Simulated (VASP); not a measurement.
Level of theory: PBE GGA, VASP's PBE PAW potentials (set 64) (plane waves; VASP).

A VASP calculation is set up with these files.

POSCAR:
```
PbTe
1
    0.0000000000     3.2818670605     3.2818670605
    3.2818670605     0.0000000000     3.2818670605
    3.2818670605     3.2818670605     0.0000000000
Te Pb
1 1
Direct
  0.5076176151   0.5076176151   0.4923823849
  0.0000000000   0.0000000000   0.0000000000
```

**KPOINTS**
```
Automatic mesh
0
Gamma
6 6 6
0 0 0
```

**INCAR**
```
# general
SYSTEM =PbTe
PREC   =Accurate
ENCUT  =480   # plane-wave cut-off (eV)
LREAL  =.FALSE.   # projection in real space or not
LASPH  =.TRUE.   # aspherical one-centre terms

# electronic loop
EDIFF  =1E-7
NELM   =100
ALGO   =Normal   # blocked Davidson
LMAXMIX=4

# smearing
ISMEAR =0   # Gaussian
SIGMA  =0.05   # width (eV)

# functional
GGA    =PE

# ions
ISIF   =2   # forces and stress, cell fixed

# output
LWAVE  =.FALSE.
LCHARG =.FALSE.
```

POTCAR, in this order: Te Pb_d (PBE.64 set). Program: vasp_std.

Task: What will the output report for the number of irreducible k-points (NKPTS), number of bands (NBANDS), largest plane-wave count, number of space-group operations, FFT grid (NGX, NGY, NGZ)?

Result: 
```json
{
  "number of irreducible k-points (NKPTS)": "30",
  "number of bands (NBANDS)": "14",
  "largest_plane_wave_count": "1711",
  "number_of_space_group_operations": "8",
  "FFT grid (NGX, NGY, NGZ)": "36 × 36 × 36"
}
```

The compound is PbTe in the rock salt structure. This cell was strained or had an atom moved on purpose.
